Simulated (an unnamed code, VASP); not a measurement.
**Cross-check of GaN (F-43m) between VASP and the unnamed code**

Wanted: the spread between two codes on one cell, functional and k mesh. The cell is taken from a series of runs on this material, whose earlier steps may have relaxed, scaled, displaced or heated it; both programs get it as it stands.

Method: plane waves, with VASP 6.6.1 beside it; r2SCAN, in the unnamed code.

## Step 1: The starting structure

Symmetry: F-43m, No. 216, cubic system. The conventional cell has a = 4.500 Å, b = 4.500 Å, c = 4.500 Å, α = 90.00°, β = 90.00°, γ = 90.00°. Nearest to Ga lie 4 N at 1.95 Å. Nearest to N lie 4 Ga at 1.95 Å. Farther neighbours and most contacts between anions are not listed.

## Step 2: unnamed code: relaxation of cell and atoms, r2SCAN

The unnamed code runs on its PAW soft_1 files.

The relaxed volume is the usual yardstick between codes: in a stiff, nearly cubic crystal its relative difference is about their pressure difference at one cell divided by the bulk modulus.

input.yaml

```yaml
crystal:
  lattice:
    - [0.0, 2.25, 2.25]
    - [2.25, 0.0, 2.25]
    - [2.25, 2.25, 0.0]
  atoms:
    - { symbol: Ga, position: [0.0, 0.0, 0.0] }
    - { symbol: "N", position: [0.25, 0.25, 0.25] }
basis:
  ecutwfc: 500
  xc_grid: 2
hamiltonian:
  xc: r2scan
  pseudopotentials: { kind: paw, paw: { folder: soft_1 } }
kpoints:
  mp_grid: { grid: [11, 11, 11] }
scf:
  occupations: { method: fixed }
  max_iter: 100
relax:
  f_tol: 0.005
  max_steps: 60
  cell: {}
output:
  forces: true
  stress: true
checkpoint:
  write: "../cell.run"
  compress: false
  write_wavefunctions: false
  write_every: 100000
```

Started as:

```
dft run input.yaml --threads 32 --pin off --max-ram 84787MiB --backend cuda --events-out ev --progress --plain --runs-dir out --max-vram 78GiB
```

Numbers of over 12 decimals in the logs are rounded to 6 here.

The log of the run:

```text
Engine: dft, aarch64-unknown-linux-gnu
Pseudopotentials: kind: paw
Pseudopotential: Ga, paw, valence charge 13, recommended cutoff 500 eV (meta_gga), soft_1/Ga.paw
Pseudopotential: N, paw, valence charge 5, recommended cutoff 500 eV (meta_gga), soft_1/N.paw
Functional definition: r2SCAN
  parameter k0 = 0.174
  parameter k1 = 0.065
  parameter a1 = 4.9479
  exchange = r2scan_x(k0 = k0, k1 = k1, a1 = a1)
  correlation = r2scan_c
[...]
Crystal: 2 atoms, lattice volume = 22.781 Å³
Basis set: ecut = 500 eV, 561 PW (Γ), exchange–correlation on 48×48×48 points (8 copies of the dense FFT grid, shifted against one another)
Bands: 13, of which v1, the nominal top of the filled ones, is band 9 counted from 1 (8 counted from 0)
Symmetry: 24 space group operations
Space group: F-43m (ITA 216), of the structure as read, at distance tolerance 2.8e-5 Å
k-points: 56 of 1331 (time reversal used)
Non-local potential: Ga, projectors of the file, l = 0: 2, l = 1: 2, l = 2: 3, l = 3: 1
Non-local potential: N, projectors of the file, l = 0: 2, l = 1: 2, l = 2: 1
PAW form: soft (Blöchl's): semilocal exchange-correlation on the pseudo side does not see the compensation charge
PAW frozen core: Ga, regenerated for the run's functional (the file was generated under x = pbe(κ = 0.804, μ = 0.219515), c = pbe(β = 0.066725))
PAW frozen core: N, regenerated for the run's functional (the file was generated under x = pbe(κ = 0.804, μ = 0.219515), c = pbe(β = 0.066725))
PAW one-centre angular grid: Ga, 590 points (default); XC on 160 Gauss nodes
PAW one-centre angular grid: N, 302 points (default); XC on 160 Gauss nodes
Initial density: superposition of atomic densities (chi_scale 0.1, normalization cell, long waves kept (reshape's long-wave potential 0.00 eV rms))
Initial wavefunctions: pseudopotential atomic-orbital guess
[...]
Functional: x = r2scan, c = r2scan; τ floored in thin density (d = 2e-4 eV/Å³)
SCF iter   1: F=—  HF=-4176.850838 eV  |Δ(HF+E_count)|=         —  Δρ=1.16e-1  dr2=2.45e0  dr2_τ=2.85e-1  Hψ=3283
preconditioner: auto → none  [insulator: Δε(μ)=2.736 eV  Ē_g=20.232 eV  n_scr=8 (ndim 8)  ℏωp=33.0 eV  f_vac=0.000  ε∞_Penn≈3.7]
SCF iter   2: F=—  HF=-4176.406544 eV  |Δ(HF+E_count)|=   4.44e-1  Δρ=5.47e-2  dr2=3.29e-1  dr2_τ=9.39e-2  Hψ=1903
[...]
SCF iter   8: F=-4176.376178 eV  HF=-4176.376178 eV  |Δ(HF+E_count)|=   2.96e-8  Δρ=2.91e-6  dr2=1.42e-9  dr2_τ=2.10e-11  Hψ=2371
SCF 1 converged in 8 iterations: F = -4176.376178 eV  dr2 = 1.42e-9
  greatest PAW one-centre occupation: 0.994 electrons in one spin orbital (limit 2), on the Ga atom at site 0 (counted from 0), in its partial waves of l = 2
relax step   1: F+E_penalty+E_count = -4176.37617796 eV  Δ(F+E_penalty+E_count) = +0.000e0 eV  max|allowed force component| = 1.503e-17 eV/Å  Δτ_max = 0.0000 Å  P = -0.240 GPa  Ω = 22.781 Å³  (8 SCF iters, dr2 threshold 1.00e-7 eV, accepted)
[...]
relax step   2: F+E_penalty+E_count = -4176.37620703 eV  Δ(F+E_penalty+E_count) = -2.906e-5 eV  max|allowed force component| = 2.718e-17 eV/Å  Δτ_max = 0.0000 Å  P = -0.091 GPa  Ω = 22.764 Å³  energy of the carried Pulay correction = +1.138e-5 eV  (2 SCF iters, dr2 threshold 1.44e-7 eV, accepted)
[...]
relax step   3: F+E_penalty+E_count = -4176.37621717 eV  Δ(F+E_penalty+E_count) = -1.014e-5 eV  max|allowed force component| = 3.527e-17 eV/Å  Δτ_max = 0.0000 Å  P = -0.004 GPa  Ω = 22.754 Å³  energy of the carried Pulay correction = +1.833e-5 eV  (3 SCF iters, dr2 threshold 2.07e-8 eV, accepted)
[...]
relax step   4: F+E_penalty+E_count = -4176.37618948 eV  Δ(F+E_penalty+E_count) = +2.769e-5 eV  max|allowed force component| = 1.850e-17 eV/Å  Δτ_max = 0.0000 Å  P = -0.004 GPa  Ω = 22.754 Å³  stress off target by 4.20e-3 GPa  SCF on the basis re-selected at this cell (its energy is not comparable with the rows above)  (4 SCF iters)
basis re-selected at this cell: Δ(F+E_penalty+E_count) = +2.769e-5 eV, ΔP = -0.000 GPa vs the last step (what re-selecting the basis moved, of the pressure what is left beyond the Pulay correction that the steps carried, after the strain that the cell walked since its last selection, with what the two solves' SCF thresholds leave and, on support functions, any second-order correction that the steps lacked; it is no m
SCF converged after 4 iterations
Free energy (F): -4176.376189 eV
Harris-Foulkes:  -4176.376189 eV  (|F-HF|=9.09e-12)
Internal energy: -4176.376189 eV  (E = F + TS)
E sigma→0 (E₀):  -4176.376189 eV
Fermi energy:    9.449697 eV
--- Per-component energies (eV) ---
  E_band       = -15.183438
  E_kinetic    = 240.485313
  E_local      = -1412.518153  (includes V_loc(G=0)·N_el)
  E_nonlocal   = -53.044822
  E_hartree    = 897.212119
  E_xc         = -115.858196
  E_vxc        = -140.032313  (∫ρ·V_xc dr)
  E_paw        = -2141.426737  (= ΣΔE_a)
  E_vpaw       = -452.136538  (= ΣTr[D̂ρ^β])
  E_aug_tail   = 0.000016  (compensation charges beyond the density's cutoff)
  E_vtau       = 7.638777  (kinetic-family band-sum trace: ∫τ·v_τ [+ j·A + Jᵃ·Aᵃ] dr)
  E_ewald      = -1590.543099
  E_core_change = -0.682630  (= ΣΔE_core)
  E_smearing   = -0.000000  (= −TS)
  E_closure    = -0.000000  (closes the sum)
  Σ components = -4176.376189   (vs F -4176.376189, Δ=0.00e0)
--- Forces (eV/Å), atoms counted from 1 ---
  atom   1  Ga    -0.00000000     0.00000000     0.00000000
  atom   2  N     -0.00000000     0.00000000     0.00000000
  max |Σ_I F_I| component: 1.48e-16 eV/Å
--- Stress (GPa, compression-positive) ---
       -0.004197      -0.000000       0.000000
        0.000000      -0.004197       0.000000
        0.000000       0.000000      -0.004197
  P = ⅓ Tr σ = -0.0042 GPa (-0.042 kbar)
--- Band table (eV; the first three rows and the last of 56) ---
  k-point 0: bands = [... 5 lower, -4.0847, 9.4497, 9.4497, 9.4497, 11.6181, 20.5163, 20.5163, 20.5163]
  k-point 1: bands = [... 5 lower, -4.0858, 8.5105, 9.3579, 9.3579, 12.3576, 20.0885, 20.6613, 20.6613]
  k-point 2: bands = [... 5 lower, -4.0855, 6.8416, 9.1240, 9.1240, 13.4237, 19.3497, 20.9200, 20.9200]
  k-point 55: bands = [... 5 lower, -2.3063, 3.6384, 5.3237, 6.2264, 16.1198, 18.4731, 20.4490, 21.6733]
--- Relaxed structure (3 steps of the walk, 3 accepted, 1 SCFs on fresh bases) ---
  F+E_penalty+E_count = -4176.37618948 eV   max|allowed force component| = 1.850e-17 eV/Å   (the final SCF, on the basis selected at the relaxed cell)
  cell:  # Å, volume = 22.7538 Å³
    - [0, 2.249097, 2.249097]
    - [2.249097, 0, 2.249097]
    - [2.249097, 2.249097, 0]
  atoms:
    - { symbol: Ga, position: [0, 0, 0] }
    - { symbol: N, position: [0.25, 0.25, 0.25] }
```

Wall time 2.1 s (1 × NVIDIA GB200 (shared by up to 2 runs) with 32 threads of Arm Neoverse V2, shared host); peak memory 0.91 GiB.

## Step 3: VASP: relaxation of cell and atoms, r2SCAN

The same cell, functional and mesh now go to VASP, with its own data sets.

Lines of VASP's logs that name or quote its potential files are left out.

INCAR

```
SYSTEM = GaN
PREC = Accurate
ENCUT = 660
EDIFF = 1E-07
NELM = 120
ISMEAR = 0
SIGMA = 0.01
LREAL = .FALSE.
ALGO = Normal
METAGGA = R2SCAN
LASPH = .TRUE.
NBANDS = 15
LORBIT = 11
LWAVE = .FALSE.
LCHARG = .FALSE.
ISIF = 3
IBRION = 2
NSW = 80
EDIFFG = -0.005
GGA_COMPAT = .FALSE.
NELMIN = 4
EFERMI = MIDGAP
LMIXTAU = .TRUE.
```

POSCAR

```
GaN
1.0
    0.0000000000      2.2500000000      2.2500000000
    2.2500000000      0.0000000000      2.2500000000
    2.2500000000      2.2500000000      0.0000000000
Ga N
1 1
Direct
    0.0000000000      0.0000000000      0.0000000000
    0.2500000000      0.2500000000      0.2500000000
```

KPOINTS

```
Automatic mesh
0
Gamma
11 11 11
0 0 0
```

PAW data sets: Ga_d and N (PBE family, release 64).

Started as:

```
mpirun -np 1 vasp_std
```

The log of the run:

```text
[banner, memory and clock lines left out]
running    1 mpi-ranks, on    1 nodes
 distrk:  each k-point on    1 cores,    1 groups
 distr:  one band on    1 cores,    1 groups

 POSCAR found type information on POSCAR GaN
 POSCAR found :  2 types and       2 ions
|                                                                             |
|               ----> ADVICE to this user running VASP <----                  |
|                                                                             |
|     You enforced a specific xc type in the INCAR file but a different       |
|     [... a line on the potential file left out ...]
|     I HOPE YOU KNOW WHAT YOU ARE DOING!                                     |
|                                                                             |

 LDA part: xc-table for (None), standard interpolation
 POSCAR, INCAR and KPOINTS ok, starting setup
 FFT: planning ... GRIDC
 FFT: planning ... GRID_SOFT
 FFT: planning ... GRID
 WAVECAR not read
 entering main loop
       N       E                     dE             d eps       ncg     rms          rms(c)
DAV:   1     0.877176949914E+02    0.87718E+02   -0.10892E+04  1792   0.252E+03
DAV:   2    -0.189112996237E+02   -0.10663E+03   -0.99582E+02  1939   0.398E+02
DAV:   3    -0.266986081687E+02   -0.77873E+01   -0.77441E+01  1946   0.915E+01
DAV:   4    -0.268170424014E+02   -0.11843E+00   -0.11840E+00  2174   0.124E+01
DAV:   5    -0.268185349347E+02   -0.14925E-02   -0.14925E-02  1939   0.125E+00    0.719E+00
DAV:   6    -0.215492635920E+02    0.52693E+01   -0.35578E+00  2527   0.458E+01    0.268E+00
DAV:   7    -0.219639815540E+02   -0.41472E+00   -0.68565E-01  2040   0.988E+00    0.179E+00
DAV:   8    -0.217648839089E+02    0.19910E+00   -0.33580E-01  1918   0.714E+00    0.140E+00
DAV:   9    -0.218125072872E+02   -0.47623E-01   -0.17656E-01  1680   0.518E+00    0.672E-01
DAV:  10    -0.218971696971E+02   -0.84662E-01   -0.53100E-02  1680   0.336E+00    0.311E-01
DAV:  11    -0.219035675496E+02   -0.63979E-02   -0.16774E-03  2243   0.493E-01    0.294E-01
DAV:  12    -0.219025021692E+02    0.10654E-02   -0.93179E-05  1708   0.119E-01    0.256E-01
DAV:  13    -0.218976791556E+02    0.48230E-02   -0.31111E-03  1924   0.645E-01    0.214E-01
DAV:  14    -0.218976663133E+02    0.12842E-04   -0.23570E-04  1946   0.188E-01    0.170E-01
DAV:  15    -0.218976840987E+02   -0.17785E-04   -0.53130E-06  2198   0.226E-02    0.161E-01
DAV:  16    -0.218977171498E+02   -0.33051E-04   -0.28942E-05  1856   0.826E-02    0.267E-02
DAV:  17    -0.218977190602E+02   -0.19104E-05   -0.95157E-06  2190   0.809E-02    0.162E-02
DAV:  18    -0.218977244187E+02   -0.53584E-05   -0.26628E-06  1911   0.226E-02    0.946E-03
DAV:  19    -0.218977252369E+02   -0.81828E-06   -0.26911E-06  2067   0.241E-02    0.149E-03
DAV:  20    -0.218977268384E+02   -0.16015E-05   -0.45586E-07  1757   0.776E-03    0.273E-03
DAV:  21    -0.218977268448E+02   -0.63596E-08   -0.97502E-08  1491   0.385E-03
   1 F= -.21897727E+02 E0= -.21897727E+02  d E =-.218977E+02
 curvature:   0.00 expect dE= 0.000E+00 dE for cont linesearch  0.000E+00
 trial: gam= 0.00000 g(F)=  0.651E-45 g(S)=  0.110E-02 ort = 0.000E+00 (trialstep = 0.100E+01)
 search vector abs. value=  0.110E-02
 bond charge predicted
       N       E                     dE             d eps       ncg     rms          rms(c)
DAV:   1    -0.219092212795E+02   -0.11494E-01   -0.13381E-01  1925   0.978E+00    0.650E-01
DAV:   2    -0.218999945835E+02    0.92267E-02   -0.11703E-02  2100   0.338E+00    0.300E-01
DAV:   3    -0.218976627590E+02    0.23318E-02   -0.23365E-03  1953   0.182E+00    0.834E-02
DAV:   4    -0.218976919329E+02   -0.29174E-04   -0.50285E-04  1853   0.254E-01    0.270E-02
DAV:   5    -0.218976607927E+02    0.31140E-04   -0.78212E-05  2196   0.159E-01    0.119E-02
DAV:   6    -0.218976490200E+02    0.11773E-04   -0.13647E-05  2134   0.589E-02    0.301E-03
DAV:   7    -0.218976660327E+02   -0.17013E-04   -0.37482E-06  1778   0.293E-02    0.362E-03
DAV:   8    -0.218976649630E+02    0.10697E-05   -0.11956E-07  1408   0.411E-03    0.279E-03
DAV:   9    -0.218976684778E+02   -0.35149E-05   -0.47260E-07  1806   0.123E-02    0.204E-04
DAV:  10    -0.218976678351E+02    0.64278E-06   -0.36037E-08  1288   0.356E-03    0.126E-04
DAV:  11    -0.218976680740E+02   -0.23896E-06   -0.89718E-09   987   0.129E-03    0.546E-05
DAV:  12    -0.218976680026E+02    0.71460E-07   -0.33645E-09   973   0.109E-03
   2 F= -.21897668E+02 E0= -.21897668E+02  d E =0.588422E-04
 trial-energy change:    0.000059  1 .order    0.000007   -0.001104    0.001119
 step:   0.4622(harm=  0.4967)  dis= 0.00000  next Energy=   -21.897977 (dE=-0.250E-03)
 bond charge predicted
       N       E                     dE             d eps       ncg     rms          rms(c)
DAV:   1    -0.219012969015E+02   -0.36288E-02   -0.38342E-02  1932   0.518E+00    0.352E-01
DAV:   2    -0.218986294624E+02    0.26674E-02   -0.34343E-03  2107   0.184E+00    0.161E-01
DAV:   3    -0.218979613001E+02    0.66816E-03   -0.65270E-04  1939   0.956E-01    0.455E-02
DAV:   4    -0.218979984191E+02   -0.37119E-04   -0.14545E-04  1845   0.139E-01    0.145E-02
DAV:   5    -0.218979794123E+02    0.19007E-04   -0.22742E-05  2261   0.826E-02    0.606E-03
DAV:   6    -0.218979822287E+02   -0.28164E-05   -0.42269E-06  2117   0.301E-02    0.164E-03
DAV:   7    -0.218979790161E+02    0.32126E-05   -0.10746E-06  1750   0.151E-02    0.195E-03
DAV:   8    -0.218979792586E+02   -0.24251E-06   -0.27380E-08  1330   0.188E-03    0.164E-03
DAV:   9    -0.218979777170E+02    0.15416E-05   -0.12755E-07  1316   0.609E-03    0.107E-04
DAV:  10    -0.218979780758E+02   -0.35878E-06   -0.15215E-08   889   0.207E-03    0.714E-05
DAV:  11    -0.218979779758E+02    0.99940E-07   -0.40916E-09   931   0.829E-04
   3 F= -.21897978E+02 E0= -.21897978E+02  d E =-.251131E-03
 curvature:  -0.25 expect dE=-0.122E-05 dE for cont linesearch -0.122E-05
 trial: gam=-0.06246 g(F)=  0.129E-45 g(S)=  0.495E-05 ort = 0.739E-04 (trialstep = 0.892E+00)
 search vector abs. value=  0.223E-07
 reached required accuracy - stopping structural energy minimisation
```

OUTCAR, selected parts (step 3):

```text
ion  position               nearest neighbor table
   1  0.000  0.000  0.000-   2 1.95   2 1.95   2 1.95   2 1.95
   2  0.250  0.250  0.250-   1 1.95   1 1.95   1 1.95   1 1.95

  LATTYP: Found a face centered cubic cell.
 ALAT       =     4.5000000000

 Subroutine GETGRP returns: Found 24 space group operations
 (whereof 24 operations were pure point group operations)

The static configuration has the point symmetry T_d .

 Found     56 irreducible k-points:

   k-points           NKPTS =     56   k-points in BZ     NKDIM =     56   number of bands    NBANDS=     15

   dimension x,y,z NGX =    28 NGY =   28 NGZ =   28
   dimension x,y,z NGXF=    56 NGYF=   56 NGZF=   56

   ENCUT  =  660.0 eV  48.51 Ry    6.96 a.u.   6.67  6.67  6.67*2*pi/ulx,y,z

   NELECT =      18.0000    total number of electrons

 k-points in reciprocal lattice and weights: Automatic mesh
   0.00000000  0.00000000  0.00000000       0.001
   0.09090909  0.00000000  0.00000000       0.006
   0.18181818  0.00000000  0.00000000       0.006
   0.27272727  0.00000000  0.00000000       0.006
   0.36363636  0.00000000  0.00000000       0.006
   0.45454545  0.00000000  0.00000000       0.006
   0.09090909  0.09090909  0.00000000       0.005
   0.18181818  0.09090909  0.00000000       0.018
   0.27272727  0.09090909  0.00000000       0.018
[...]
-0.36363636  0.45454545  0.18181818       0.018
  -0.27272727  0.45454545  0.18181818       0.018

 average (electrostatic) potential at core
       1 -68.3065       2 -64.9787

 E-fermi :   6.0834

 k-point     1 :       0.0000    0.0000    0.0000
  band No.  band energies     occupation
    ...
      5      -8.4595      2.00000
      6      -8.4595      2.00000
      7       5.0219      2.00000
      8       5.0219      2.00000
      9       5.0219      2.00000
     10       7.1450      0.00000
     11      16.0295      0.00000
     12      16.0295      0.00000
     13      16.0295      0.00000
     14      23.5837      0.00000
    ...

 k-point     2 :       0.0909    0.0000    0.0000
  band No.  band energies     occupation
    ...
      5      -8.4606      2.00000
      6      -8.4606      2.00000
      7       4.0811      2.00000
      8       4.9307      2.00000
      9       4.9307      2.00000
     10       7.8876      0.00000
     11      15.6023      0.00000
     12      16.1736      0.00000
     13      16.1736      0.00000
     14      23.4609      0.00000
    ...

 k-point     3 :       0.1818    0.0000    0.0000
  band No.  band energies     occupation
    ...
      5      -8.4604      2.00000
      6      -8.4604      2.00000
      7       2.4180      2.00000
      8       4.6985      2.00000
      9       4.6985      2.00000
     10       8.9510      0.00000
     11      14.8653      0.00000
     12      16.4331      0.00000
     13      16.4331      0.00000
     14      22.4687      0.00000
    ...

  Total        0.0082701      0.0082701      0.0082701      0.0000000     -0.0000000      0.0000000
  in kB        0.5792296      0.5792296      0.5792296      0.0000000     -0.0000000      0.0000000
  external PRESSURE =       0.5792296 kB  Pullay stress =       0.0000000 kB

  energy-cutoff  :      660.00
  volume of cell :       22.88
      direct lattice vectors                 reciprocal lattice vectors
     0.000000000  2.253098704  2.253098704    -0.221916598  0.221916598  0.221916598
     2.253098704  0.000000000  2.253098704     0.221916598 -0.221916598  0.221916598
     2.253098704  2.253098704 -0.000000000     0.221916598  0.221916598 -0.221916598

 POSITION                                       TOTAL-FORCE (eV/Angst)
 -----------------------------------------------------------------------------------
      0.00000      0.00000      0.00000         0.000000      0.000000      0.000000
      1.12655      1.12655      1.12655        -0.000000     -0.000000     -0.000000
 -----------------------------------------------------------------------------------
    total drift:                               -0.000001     -0.000001     -0.000001

  FREE ENERGIE OF THE ION-ELECTRON SYSTEM (eV)
  ---------------------------------------------------
  free  energy   TOTEN  =       -21.8979779758 eV

  energy  without entropy=      -21.8979779758  energy(sigma->0) =      -21.89797798

 reached required accuracy - stopping structural energy minimisation

 total charge
# of ion       s       p       d       tot
------------------------------------------
    1        0.757   0.879  10.190  11.825
    2        1.229   2.536   0.000   3.765
--------------------------------------------------
tot          1.986   3.415  10.190  15.591

[... 3 further parts left out ...]
```

The run keeps the 24 symmetry operations of its start, so it cannot find a distortion of lower symmetry.

## Step 4: Differences

Known differences besides the potentials themselves: VASP keeps PBE cores, the unnamed code makes them for the functional; fixed occupations in the unnamed code, narrow Gaussian smearing in VASP; the cutoff is 500 eV in the unnamed code and 660 eV in VASP; the unnamed code adds a Pulay correction to the stress that steers its cell, VASP none. Total energies have different zeros and are not compared.

The two programs side by side:

```tsv
quantity	unnamed code	VASP	difference
volume (Å³)	22.75	22.88	-0.53 %
edge a after relaxation, in the typed setting (Å)	3.181	3.186	-0.18 %
```

## Step 5: Results

| Item | Value |
| --- | --- |
| difference in volume (relaxation of cell and atoms, r2SCAN) | -0.53 % |

The difference in volume is -0.53 % (relaxation of cell and atoms, r2SCAN), within the 1.2 % picked in this series as the mark of a large difference, as far as the stopping tolerances let one tell. Such differences can come from data sets, numerical settings and the points named under the comparisons, not from the functional's error against experiment.

[Lines on the potential files, build, host, timing and source positions are cut from VASP's logs without a mark.]

[Logs are printed without paths, hosts, clocks, repeated set-up lines and the standing remarks that a program may print on its own settings, such as how far it seeks lower states.]

[Hosts, paths, dates, database ids (printed as entryN), source tags and the programs' standing remarks are cut or masked in the printed files.]

[VASP runs that did not converge can be left out without a line of their own.]
